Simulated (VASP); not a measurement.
# CuSn (P4/nmm) in VASP: notebook

One crystal, CuSn, is run at these levels: r2SCAN; tasks: single point.

Program: VASP 6.6.1. These are calculated values, not measurements. Logs are shortened: lines on timing, memory, paths and dates and some standing lists are left out, and cuts for length are marked.

### 1 The crystal as given

The structure is tetragonal, space group P4/nmm (No. 129). The conventional cell has a = 3.969 Å, b = 3.969 Å, c = 5.015 Å, α = 90.00°, β = 90.00°, γ = 90.00°. Cu (site symmetry 4mm) has 4 Sn at 2.31 Å as nearest neighbours. Around Sn (site symmetry -4m2) lie 4 Cu at 2.31 Å.

The cell was built by a generator and needn't be a form met in nature.

### 2 Single point, r2SCAN

Contents of POSCAR:

```
CuSn
1.0
    3.9690924061      0.0000000000      0.0000000000
    0.0000000000      3.9690924061      0.0000000000
    0.0000000000      0.0000000000      5.0152933936
Cu Sn
2 2
Direct
    0.0000000000      0.5000000000      0.2351000000
    0.5000000000      0.0000000000      0.7649000000
    0.0000000000      0.0000000000      0.0000000000
    0.5000000000      0.5000000000      0.0000000000
```

Contents of INCAR.step1:

```
SYSTEM = CuSn
PREC = Accurate
ENCUT = 520
ISMEAR = 0
SIGMA = 0.1
LREAL = .FALSE.
LASPH = .TRUE.
NELM = 100
NBANDS = 33
GGA = PE
ALGO = Normal
EDIFF = 1E-4
LWAVE = .TRUE.
LCHARG = .FALSE.
```

Contents of INCAR.step2:

```
SYSTEM = CuSn
PREC = Accurate
ENCUT = 520
EDIFF = 1E-6
ISMEAR = 0
SIGMA = 0.1
LREAL = .FALSE.
LASPH = .TRUE.
NELM = 100
ALGO = Normal
ISIF = 2
LWAVE = .FALSE.
LCHARG = .FALSE.
METAGGA = R2SCAN
LMIXTAU = .TRUE.
NBANDS = 33
ISTART = 1
```

Contents of KPOINTS:

```
Automatic mesh
0
G
  4 4 4
  0 0 0
```

Potentials or basis: VASP PAW PBE potentials, release 64 (Cu, Sn_d).

Started as:

```sh
> cat potpaw_PBE.64/Cu/POTCAR potpaw_PBE.64/Sn_d/POTCAR > POTCAR
> cp INCAR.step1 INCAR
> mpirun -np 1 vasp_std > vasp.out
> cp INCAR.step2 INCAR
> mpirun -np 1 vasp_std > vasp.out
```

OUTCAR:

```text
SYSTEM = CuSn
   PREC = Accurate
   ENCUT = 520
   EDIFF = 1E-6
   ISMEAR = 0
   LREAL = .FALSE.
   LASPH = .TRUE.
   NELM = 100
   ISIF = 2
   METAGGA = R2SCAN
   ISTART = 1

 ion  position               nearest neighbor table
   1  0.000  0.500  0.235-   3 2.31   4 2.31   3 2.31   4 2.31
   2  0.500  0.000  0.765-   3 2.31   4 2.31   4 2.31   3 2.31
   3  0.000  0.000  0.000-   1 2.31   2 2.31   1 2.31   2 2.31   4 2.81   4 2.81   4 2.81   4 2.81

   4  0.500  0.500  0.000-   1 2.31   2 2.31   2 2.31   1 2.31   3 2.81   3 2.81   3 2.81   3 2.81

  LATTYP: Found a simple tetragonal cell.
 ALAT       =     3.9690924061
 C/A-ratio  =     1.2635869565

  Lattice vectors:

 A1 = (   3.9690924061,   0.0000000000,   0.0000000000)
 A2 = (   0.0000000000,   3.9690924061,   0.0000000000)
 A3 = (   0.0000000000,   0.0000000000,   5.0152933936)

Analysis of symmetry for initial positions (statically):
=====================================================================
 Subroutine PRICEL returns:
 Original cell was already a primitive cell.

 Routine SETGRP: Setting up the symmetry group for a
 simple tetragonal supercell.

 Subroutine GETGRP returns: Found 16 space group operations
 (whereof  8 operations were pure point group operations)
 out of a pool of 16 trial point group operations.

The static configuration has the point symmetry D_2d.
 The point group associated with its full space group is D_4h.

Analysis of symmetry for dynamics (positions and initial velocities):
=====================================================================
 Subroutine PRICEL returns:
 Original cell was already a primitive cell.

 Routine SETGRP: Setting up the symmetry group for a
 simple tetragonal supercell.

 Subroutine GETGRP returns: Found 16 space group operations
 (whereof  8 operations were pure point group operations)
 out of a pool of 16 trial point group operations.

The dynamic configuration has the point symmetry D_2d.
 The point group associated with its full space group is D_4h.

 Subroutine INISYM returns: Found 16 space group operations
 (whereof  8 operations are pure point group operations),
 and found     1 'primitive' translations

----------------------------------------------------------------------------------------

                                     Primitive cell

  volume of cell :      79.0094

  direct lattice vectors                    reciprocal lattice vectors
     3.969092406  0.000000000  0.000000000     0.251946767  0.000000000  0.000000000
[... 85 lines left out ...]
   EDIFFG = 0.1E-04   stopping-criterion for IOM
   NSW    =      0    number of steps for IOM
   IBRION =     -1    ionic relax: 0-MD 1-quasi-New 2-CG
   NFREE  =      0    steps in history (QN), initial steepest desc. (CG)
   ISIF   =      2    stress and relaxation
   ISYM   =      2    0-nonsym 1-usesym 2-fastsym
   POTIM  = 0.5000    time-step for ionic-motion
   TEBEG  =    0.0;   TEEND  =   0.0 temperature during run
   PSTRESS=    0.0 pullay stress
   NELECT =      50.0000    total number of electrons
   NUPDOWN=      -1.0000    fix difference up-down
   EMIN   =  10.00;   EMAX   =-10.00  energy-range for DOS
   EFERMI =   0.00;   METHOD = LEGACY
   ISMEAR =     0;   SIGMA  =   0.10  broadening in eV -4-tet -1-fermi 0-gaus
   EFERMI_NEDOS =   21; number of points for ismear=-14 and -15
   IALGO  =     38    algorithm
   IMIX   =      4    mixing-type and parameters
     AMIX     =   0.40;   BMIX     =  1.00
     AMIX_MAG =   1.60;   BMIX_MAG =  1.00
  volume/ion in A,a.u.               =      19.75       133.30
  Fermi-wavevector in a.u.,A,eV,Ry     =   1.405525  2.656057 26.878317  1.975501
  Thomas-Fermi vector in A             =   2.527977
   LORBIT       =      0    0 simple, 1 ext, 2 COOP (PROOUT), +10 PAW based schemes
   METAGGA = R2SCAN    functional components
   LHFCALC =     F    Hartree Fock is set to
   AEXX    =    0.0000 exact exchange contribution
   IVDW    =     0    specifies the selected vdW correction
   LEPSILON=     F    determine dielectric tensor
   LRPA    =     F    only Hartree local field effects (RPA)
 non-spin polarized calculation
 Gauss-broadening in eV      SIGMA  =   0.10
  energy-cutoff  :      520.00
  volume of cell :       79.01
 maximum number of plane-waves:      2170
 NGX is ok and might be reduce to    30
   NGX = 15   NGY = 15   NGZ = 19

 number of electron      50.0000049 magnetization

 Free energy of the ion-electron system (eV)
  ---------------------------------------------------
  ext. energy  EPLUGINS =         0.00000000
  ---------------------------------------------------
  free energy    TOTEN  =       -65.50453329 eV

  energy without entropy =      -65.49235150  energy(sigma->0) =      -65.49844239

 E-fermi :   7.9266     XC(G=0): -11.3768

 val. band max:        7.9075831667   @ k =   0.2500   0.2500   0.2500
 cond. band min:       8.1189914345   @ k =   0.0000   0.0000   0.0000
 fundamental gap:      0.2114082678
 Fermi energy:         7.9266418636

 k-point     1 :       0.0000    0.0000    0.0000
  band No.  band energies     occupation
      1     -15.5047      2.00000
      2     -15.3223      2.00000
      3     -15.0138      2.00000
      4     -14.9420      2.00000
      5     -14.9420      2.00000
      6     -14.6753      2.00000
[... 637 lines left out ...]
     32      18.2076      0.00000
     33      19.3598      0.00000

------------------------ aborting loop because EDIFF is reached ----------------------------------------

  FORCE on cell =-STRESS in cart. coord.  units (eV):
  Direction    XX          YY          ZZ          XY          YZ          ZX
  --------------------------------------------------------------------------------------
  -------------------------------------------------------------------------------------
  Total       23.7919834     23.7919834     10.0699755      0.0000000     -0.0000000      0.0000000
  in kB      482.4612825    482.4612825    204.2021140      0.0000000     -0.0000000      0.0000000
  external PRESSURE =     389.7082263 kB  Pullay stress =       0.0000000 kB

 VOLUME and BASIS-vectors are now :
 -----------------------------------------------------------------------------
  energy-cutoff  :      520.00
  volume of cell :       79.01
      direct lattice vectors                 reciprocal lattice vectors
     3.969092406  0.000000000  0.000000000     0.251946767  0.000000000  0.000000000
     0.000000000  3.969092406  0.000000000     0.000000000  0.251946767  0.000000000
     0.000000000  0.000000000  5.015293394     0.000000000  0.000000000  0.199390130

 POSITION                                       TOTAL-FORCE (eV/Angst)
 -----------------------------------------------------------------------------------
      0.00000      1.98455      1.17910         0.000000     -0.000000      5.044829
      1.98455      0.00000      3.83620         0.000000      0.000000     -5.044829
      0.00000      0.00000      0.00000         0.000000     -0.000000      0.000000
      1.98455      1.98455      0.00000        -0.000000      0.000000      0.000000
 -----------------------------------------------------------------------------------
    total drift:                                0.000000      0.000000     -0.000000

  FREE ENERGIE OF THE ION-ELECTRON SYSTEM (eV)
  ---------------------------------------------------
  free  energy   TOTEN  =       -65.5045332887 eV

  energy  without entropy=      -65.4923514962  energy(sigma->0) =      -65.49844239
```

It took 1.7 min on 1 thread of Intel Xeon Platinum 8488C (Sapphire Rapids), shared host; peak memory 0.21 GiB.

What came out:

| Item | Value |
| --- | --- |
| Free energy | -65.5045 eV |
| Pressure | 39.0 GPa |
| Largest force | 5.045 eV/Å |
| Band gap on the k mesh | none (metal or under the smearing width) |

Forces on the atoms (eV/Å):
```
Cu   0.000  0.000  5.045
Cu   0.000  0.000 -5.045
Sn   0.000  0.000  0.000
Sn   0.000  0.000  0.000
```

Stress tensor (GPa, compression positive):
```
48.25  0.00  0.00
 0.00 48.25  0.00
 0.00  0.00 20.42
```

Caveat: the k mesh is coarse (spacing up to 0.40 Å⁻¹), so the values aren't converged; the pressure on the cell as given is tens of GPa; the PAW data sets were made with another functional, which shifts forces and pressure a little.

### 3 Single point, r2SCAN

This run uses another cell than the first one, of 18.38 Å³/atom, 0.931 times its volume.

Contents of POSCAR:

```
CuSn
1.0
    4.4987718894      0.0000000000      0.0000000000
    0.0000000000      4.4987718894      0.0000000000
    0.0000000000      0.0000000000      3.6335017548
Cu Sn
2 2
Direct
    0.0000000000      0.5000000000      0.4899076670
    0.5000000000      0.0000000000      0.5100923330
    0.0000000000      0.0000000000      0.0000000000
    0.5000000000      0.5000000000      0.0000000000
```

Contents of INCAR.step1:

```
ALGO = Normal
EDIFF = 1E-4
ENCUT = 520
GGA = PE
ISMEAR = 0
LASPH = True
LCHARG = False
LREAL = False
LWAVE = True
NBANDS = 33
NELM = 100
PREC = Accurate
SIGMA = 0.1
```

Contents of INCAR.step2:

```
ALGO = Normal
EDIFF = 1E-6
ENCUT = 520
ISIF = 2
ISMEAR = 0
ISTART = 1
LASPH = True
LCHARG = False
LMIXTAU = True
LREAL = False
LWAVE = False
METAGGA = R2SCAN
NBANDS = 33
NELM = 100
PREC = Accurate
SIGMA = 0.1
```

Contents of KPOINTS:

```
k-points
0
Gamma
  4 4 4
```

Potentials or basis: VASP PAW PBE potentials, release 64 (Cu, Sn_d).

Started as:

```sh
> cat potpaw_PBE.64/Cu/POTCAR potpaw_PBE.64/Sn_d/POTCAR > POTCAR
> cp INCAR.step1 INCAR
> mpirun -np 1 vasp_std > vasp.out
> cp INCAR.step2 INCAR
> mpirun -np 1 vasp_std > vasp.out
```

It took 98 s on 1 thread of Intel Xeon Platinum 8488C (Sapphire Rapids), shared host; peak memory 0.21 GiB.

The run converged. Its results:

| Property | Result |
| --- | --- |
| Free energy | -69.9905 eV |
| Pressure | 0.2 GPa |
| Largest force | 0.014 eV/Å |
| Band gap on the k mesh | none (metal or under the smearing width) |

Forces in eV/Å, atoms in the order of the input:
```
Cu   0.000  0.000  0.014
Cu   0.000  0.000 -0.014
Sn   0.000  0.000  0.000
Sn   0.000  0.000  0.000
```

Stress tensor (GPa, compression positive):
```
0.18 0.00 0.00
0.00 0.18 0.00
0.00 0.00 0.35
```

Levels at points of the mesh, in eV from the Fermi level:
```csv
k point,band 23,band 24,band 25,band 26,band 27,band 28
"(0.00, 0.00, 0.00)",-2.78,-1.77,-0.24,0.10,3.32,3.32
"(0.50, 0.00, 0.00)",-0.89,-0.89,-0.28,-0.28,2.48,2.48
"(0.50, 0.50, 0.00)",-2.59,-2.59,4.20,4.20,5.99,5.99
"(0.00, 0.00, 0.50)",-2.78,0.16,0.16,1.43,1.61,1.61
"(0.50, 0.00, 0.50)",-2.91,-2.91,1.21,1.21,1.71,1.71
"(0.50, 0.50, 0.50)",-3.00,-3.00,-2.08,-2.08,-0.91,-0.91
```

Caveat: the k mesh is coarse (spacing up to 0.43 Å⁻¹), so the values aren't converged; the PAW data sets were made with another functional, which shifts forces and pressure a little.
